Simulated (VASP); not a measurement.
```yaml
crystal:
  lattice:
    - [1.35536, -2.33525, 0.00000]
    - [1.35536, 2.33525, 0.00000]
    - [0.00000, 0.00000, 4.81502]
  atoms:
    - { symbol: Zn, position: [0.33333, 0.66667, 0.25000] }
    - { symbol: Zn, position: [0.70048, 0.36715, 0.75000] }
```

The base run (VASP): PBE GGA, plane waves, VASP's PBE PAW potentials (set 64). Settings: 400 eV cut-off, 14×14×7 Γ-centred mesh, first-order Methfessel-Paxton smearing of 0.10 eV, PREC = Accurate, LASPH = .TRUE., LREAL = .FALSE., potentials Zn.

One setting is varied; ΔE counts from the base run. The base run took about 40 core-seconds. Costs are core time on shared hosts, one run each; read them as rough ratios.

Pressures at a finite cut-off, here 400 eV, hold a Pulay part, which wasn't tested here.

```
setting           cost over the base run  electronic steps  ΔE (meV/atom)  pressure (GPa)
----------------  ----------------------  ----------------  -------------  --------------
PREC = Normal       within a factor of 2                11           -0.2           -1.33
PREC = Low          within a factor of 2                11           -5.2           -0.99
LASPH = .FALSE.     within a factor of 2                11            0.1           -1.34
PREC = Single       within a factor of 2                11           -4.1           -1.08
base run                       reference                11            0.0           -1.35
ADDGRID = .TRUE.    within a factor of 2                11            0.0           -1.36
LREAL = Auto        within a factor of 2                11           -0.3           -1.33
```

Left out are runs that failed, have no time on record or changed the cell.

The compound is Zn in the hcp structure. The cell was not relaxed at this level, it is distorted from the ideal structure.
